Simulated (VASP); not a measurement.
# MoSeS in VASP: single point with PBEsol

Aim: the single point of MoSeS with PBEsol.

Program: VASP 6.6.1. These are calculated values, not measurements. Logs are shortened: lines on timing, memory, paths and dates and some standing lists are left out, and cuts for length are marked.

### Step 1. The cell of the first run

The cell holds a sheet with vacuum, 3 atoms: a = 3.203 Å, b = 3.203 Å, c = 30.200 Å, α = 90.00°, β = 90.00°, γ = 120.00°.

### Step 2. Single point, PBEsol

Contents of INCAR:

```
ALGO = Normal
DIPOL = 0.5 0.5 0.284
EDIFF = 1E-6
ENCUT = 400
GGA = PS
GGA_COMPAT = False
IDIPOL = 3
ISIF = 2
ISMEAR = 0
LASPH = True
LCHARG = False
LDIPOL = True
LREAL = False
LWAVE = False
NBANDS = 20
NELM = 120
NELMDL = -8
PREC = Accurate
SIGMA = 0.03
```

Contents of KPOINTS:

```
k-points
0
Gamma
  12 12 1
```

Contents of POSCAR:

```
MoSeS
1.0
    3.2029169732      0.0000000000      0.0000000000
   -1.6014584866      2.7738074650      0.0000000000
    0.0000000000      0.0000000000     30.1999999990
S Mo Se
1 1 1
Direct
    0.6666666667      0.3333333333      0.2316096698
    0.3333333333      0.6666666667      0.2820905318
    0.6666666667      0.3333333333      0.3382865534
```

Potentials or basis: VASP PAW PBE potentials, release 64 (S, Mo_sv, Se).

On the command line:

```sh
cat potpaw_PBE.64/S/POTCAR potpaw_PBE.64/Mo_sv/POTCAR potpaw_PBE.64/Se/POTCAR > POTCAR
mpirun -np 1 vasp_std > vasp.out
```

OUTCAR:

```text
EDIFF = 1E-6
   ENCUT = 400
   GGA = PS
   ISIF = 2
   ISMEAR = 0
   LASPH = True
   LREAL = False
   NELM = 120
   NELMDL = -8
   PREC = Accurate

 ion  position               nearest neighbor table
   1  0.667  0.333  0.232-   2 2.40   2 2.40   2 2.40
   2  0.333  0.667  0.282-   1 2.40   1 2.40   1 2.40   3 2.51   3 2.51   3 2.51
   3  0.667  0.333  0.338-   2 2.51   2 2.51   2 2.51

  LATTYP: Found a hexagonal cell.
 ALAT       =     3.2029169732
 C/A-ratio  =     9.4289050424

  Lattice vectors:

 A1 = (   3.2029169732,   0.0000000000,   0.0000000000)
 A2 = (  -1.6014584866,   2.7738074650,   0.0000000000)
 A3 = (   0.0000000000,   0.0000000000,  30.1999999990)

Analysis of symmetry for initial positions (statically):
=====================================================================
 Subroutine PRICEL returns:
 Original cell was already a primitive cell.

 Routine SETGRP: Setting up the symmetry group for a
 hexagonal supercell.

 Subroutine GETGRP returns: Found  6 space group operations
 (whereof  6 operations were pure point group operations)
 out of a pool of 24 trial point group operations.

The static configuration has the point symmetry C_3v.

Analysis of symmetry for dynamics (positions and initial velocities):
=====================================================================
 Subroutine PRICEL returns:
 Original cell was already a primitive cell.

 Routine SETGRP: Setting up the symmetry group for a
 hexagonal supercell.

 Subroutine GETGRP returns: Found  6 space group operations
 (whereof  6 operations were pure point group operations)
 out of a pool of 24 trial point group operations.

The dynamic configuration has the point symmetry C_3v.

 Subroutine INISYM returns: Found  6 space group operations
 (whereof  6 operations are pure point group operations),
 and found     1 'primitive' translations

----------------------------------------------------------------------------------------

                                     Primitive cell

  volume of cell :     268.3051

  direct lattice vectors                    reciprocal lattice vectors
     3.202916973  0.000000000  0.000000000     0.312215399  0.180257645  0.000000000
    -1.601458487  2.773807465  0.000000000     0.000000000  0.360515289  0.000000000
     0.000000000  0.000000000 30.199999999     0.000000000  0.000000000  0.033112583

  length of vectors
     3.202916973  3.202916973 30.199999999     0.360515289  0.360515289  0.033112583

  position of ions in fractional coordinates (direct lattice)
     0.666666667  0.333333333  0.231609670
     0.333333333  0.666666667  0.282090532
     0.666666667  0.333333333  0.338286553

  ion indices of the primitive-cell ions
   primitive index   ion index
                 1           1
                 2           2
                 3           3

----------------------------------------------------------------------------------------

 KPOINTS: k-points

Automatic generation of k-mesh.
 Grid dimensions read from file:
 generate k-points for:   12   12    1

 Generating k-lattice:

  Cartesian coordinates                     Fractional coordinates (reciprocal lattice)
     0.026017950  0.015021470  0.000000000     0.083333333  0.000000000  0.000000000
     0.000000000  0.030042941  0.000000000     0.000000000  0.083333333  0.000000000
     0.000000000  0.000000000  0.033112583     0.000000000  0.000000000  1.000000000

  Length of vectors
     0.030042941  0.030042941  0.033112583

  Shift w.r.t. Gamma in fractional coordinates (k-lattice)
     0.000000000  0.000000000  0.000000000

 Subroutine IBZKPT returns following result:
 ===========================================

 Found     19 irreducible k-points:

 Following reciprocal coordinates:
            Coordinates               Weight
  0.000000  0.000000  0.000000      1.000000
  0.083333  0.000000  0.000000      6.000000
  0.166667  0.000000  0.000000      6.000000
  0.250000  0.000000  0.000000      6.000000
  0.333333  0.000000  0.000000      6.000000
  0.416667  0.000000  0.000000      6.000000
[... 11 lines left out ...]
  0.333333  0.250000  0.000000     12.000000
  0.333333  0.333333  0.000000      2.000000
   k-points           NKPTS =     19   k-points in BZ     NKDIM =     19   number of bands    NBANDS=     20
   number of dos      NEDOS =    301   number of ions     NIONS =      3
   total plane-waves  NPLWV = 115200
   dimension x,y,z NGX =    24 NGY =   24 NGZ =  200
   dimension x,y,z NGXF=    48 NGYF=   48 NGZF=  400
   ions per type =               1   1   1
   NGX,Y,Z   is equivalent  to a cutoff of  12.46, 12.46, 11.01 a.u.
   NGXF,Y,Z  is equivalent  to a cutoff of  24.91, 24.91, 22.02 a.u.
 SYSTEM =  unknown system
   PREC   = accura    normal or accurate (medium, high low for compatibility)
   ISTART =      0    job   : 0-new  1-cont  2-samecut
   ICHARG =      2    charge: 1-file 2-atom 10-const
   ISPIN  =      1    spin polarized calculation?
   LNONCOLLINEAR =      F non collinear calculations
   LSORBIT =      F    spin-orbit coupling
   LASPH  =      T    aspherical Exc in radial PAW
   ENCUT  =  400.0 eV  29.40 Ry    5.42 a.u.   5.22  5.22 49.25*2*pi/ulx,y,z
   NELM   =    120;   NELMIN=  2; NELMDL= -8     # of ELM steps
   EDIFF  = 0.1E-05   stopping-criterion for ELM
   LREAL  =      F    real-space projection
   EDIFFG = 0.1E-04   stopping-criterion for IOM
   NSW    =      0    number of steps for IOM
   IBRION =     -1    ionic relax: 0-MD 1-quasi-New 2-CG
   NFREE  =      0    steps in history (QN), initial steepest desc. (CG)
   ISIF   =      2    stress and relaxation
   ISYM   =      2    0-nonsym 1-usesym 2-fastsym
   POTIM  = 0.5000    time-step for ionic-motion
   TEBEG  =    0.0;   TEEND  =   0.0 temperature during run
   PSTRESS=    0.0 pullay stress
   NELECT =      26.0000    total number of electrons
   NUPDOWN=      -1.0000    fix difference up-down
   EMIN   =  10.00;   EMAX   =-10.00  energy-range for DOS
   EFERMI =   0.00;   METHOD = LEGACY
   ISMEAR =     0;   SIGMA  =   0.03  broadening in eV -4-tet -1-fermi 0-gaus
   EFERMI_NEDOS =   21; number of points for ismear=-14 and -15
   IALGO  =     38    algorithm
   IMIX   =      4    mixing-type and parameters
     AMIX     =   0.40;   BMIX     =  1.00
     AMIX_MAG =   1.60;   BMIX_MAG =  1.00
  volume/ion in A,a.u.               =      89.44       603.54
  Fermi-wavevector in a.u.,A,eV,Ry     =   0.751951  1.420982  7.693150  0.565431
  Thomas-Fermi vector in A             =   1.849050
   LORBIT       =      0    0 simple, 1 ext, 2 COOP (PROOUT), +10 PAW based schemes
   GGA     = PS    functional components
   LHFCALC =     F    Hartree Fock is set to
   AEXX    =    0.0000 exact exchange contribution
   IVDW    =     0    specifies the selected vdW correction
   LEPSILON=     F    determine dielectric tensor
   LRPA    =     F    only Hartree local field effects (RPA)
 non-spin polarized calculation
 Gauss-broadening in eV      SIGMA  =   0.03
  energy-cutoff  :      400.00
  volume of cell :      268.31
 maximum number of plane-waves:      4920
 NGX is ok and might be reduce to    24
   NGX = 11   NGY = 11   NGZ = 99

 number of electron      26.0000001 magnetization

 dipolmoment           0.000000      0.000000     -0.034561 electrons x Angstroem

 Free energy of the ion-electron system (eV)
  ---------------------------------------------------
  ext. energy  EPLUGINS =         0.00000000
  ---------------------------------------------------
  free energy    TOTEN  =       -22.48028994 eV

  energy without entropy =      -22.48028994  energy(sigma->0) =      -22.48028994

 E-fermi :  -2.9590     XC(G=0):  -2.6399

 val. band max:       -3.1294213375   @ k =   0.3333   0.3333   0.0000
 cond. band min:      -1.4254028956   @ k =   0.3333   0.3333   0.0000
 fundamental gap:      1.7040184419
 Fermi energy:        -2.9590008398

 k-point     1 :       0.0000    0.0000    0.0000
  band No.  band energies     occupation
      1     -63.7862      2.00000
      2     -38.0051      2.00000
      3     -37.7628      2.00000
      4     -37.7628      2.00000
      5     -17.4994      2.00000
      6     -16.1270      2.00000
[... 12 lines left out ...]
     19       2.3834      0.00000
     20       2.5360      0.00000

 k-point     2 :       0.0833    0.0000    0.0000
  band No.  band energies     occupation
      1     -63.7839      2.00000
      2     -38.0002      2.00000
      3     -37.7873      2.00000
      4     -37.7684      2.00000
      5     -17.3950      2.00000
      6     -16.0756      2.00000
[... 12 lines left out ...]
     19       2.5348      0.00000
     20       2.6933      0.00000

 k-point     3 :       0.1667    0.0000    0.0000
  band No.  band energies     occupation
      1     -63.7774      2.00000
      2     -37.9867      2.00000
      3     -37.8537      2.00000
      4     -37.7836      2.00000
      5     -17.0962      2.00000
      6     -15.9294      2.00000
[... 12 lines left out ...]
     19       2.9458      0.00000
     20       3.0943      0.00000

 k-point     4 :       0.2500    0.0000    0.0000
  band No.  band energies     occupation
      1     -63.7686      2.00000
      2     -37.9683      2.00000
      3     -37.9430      2.00000
      4     -37.8043      2.00000
      5     -16.6484      2.00000
      6     -15.7134      2.00000
[... 314 lines left out ...]
 k-point    18 :       0.3333    0.2500    0.0000
  band No.  band energies     occupation
      1     -63.7477      2.00000
      2     -38.0573      2.00000
      3     -37.9480      2.00000
      4     -37.9243      2.00000
      5     -15.3327      2.00000
      6     -15.0534      2.00000
[... 12 lines left out ...]
     19       4.8218      0.00000
     20       5.9463      0.00000

 k-point    19 :       0.3333    0.3333    0.0000
  band No.  band energies     occupation
      1     -63.7465      2.00000
      2     -38.0309      2.00000
      3     -37.9892      2.00000
      4     -37.9218      2.00000
      5     -15.2505      2.00000
      6     -15.0013      2.00000
[... 12 lines left out ...]
     19       4.0586      0.00000
     20       6.3249      0.00000

------------------------ aborting loop because EDIFF is reached ----------------------------------------

 vacuum level on the upper side and lower side of the slab       (xc-potential included)        -0.353         0.337

  FORCE on cell =-STRESS in cart. coord.  units (eV):
  Direction    XX          YY          ZZ          XY          YZ          ZX
  --------------------------------------------------------------------------------------
  -------------------------------------------------------------------------------------
  Total       -0.0273642     -0.0273642     -0.0098391      0.0000000     -0.0000000      0.0000000
  in kB       -0.1634047     -0.1634047     -0.0587538      0.0000000     -0.0000000      0.0000000
  external PRESSURE =      -0.1285211 kB  Pullay stress =       0.0000000 kB

 VOLUME and BASIS-vectors are now :
 -----------------------------------------------------------------------------
  energy-cutoff  :      400.00
  volume of cell :      268.31
      direct lattice vectors                 reciprocal lattice vectors
     3.202916973  0.000000000  0.000000000     0.312215399  0.180257645  0.000000000
    -1.601458487  2.773807465  0.000000000     0.000000000  0.360515289  0.000000000
     0.000000000  0.000000000 30.199999999     0.000000000  0.000000000  0.033112583

 POSITION                                       TOTAL-FORCE (eV/Angst)
 -----------------------------------------------------------------------------------
      1.60146      0.92460      6.99461        -0.000000      0.000000     -0.008455
     -0.00000      1.84920      8.51913         0.000000     -0.000000     -0.045768
      1.60146      0.92460     10.21625        -0.000000      0.000000      0.054223
 -----------------------------------------------------------------------------------
    total drift:                                0.000000     -0.000000      0.000702

  FREE ENERGIE OF THE ION-ELECTRON SYSTEM (eV)
  ---------------------------------------------------
  free  energy   TOTEN  =       -22.4802899449 eV

  energy  without entropy=      -22.4802899449  energy(sigma->0) =      -22.48028994

 vacuum level on the upper side and lower side of the slab         2.180         2.884
```

Wall time 2.3 min (1 thread of Intel Xeon 8481C, shared host); peak memory 0.34 GiB.

What came out:

- Free energy: -22.4803 eV
- Largest force: 0.054 eV/Å
- Band gap on the k mesh: 1.70 eV

Forces in eV/Å, atoms in the order of the input:
```
S    0.000  0.000 -0.008
Mo   0.000  0.000 -0.046
Se   0.000  0.000  0.054
```

Levels at points of the mesh, in eV from the valence-band top:
```tsv
k point	band 9	band 10	band 11	band 12	band 13	band 14	band 15	band 16	band 17	band 18
(0.00, 0.00, 0.00)	-2.46	-1.99	-1.16	-1.16	-0.08	2.96	2.96	3.33	3.33	4.87
(0.50, 0.00, 0.00)	-3.99	-3.00	-1.93	-0.66	-0.65	2.24	2.65	3.80	4.36	5.89
```

Caveat: the PAW data sets were made with another functional, which shifts forces and pressure a little.
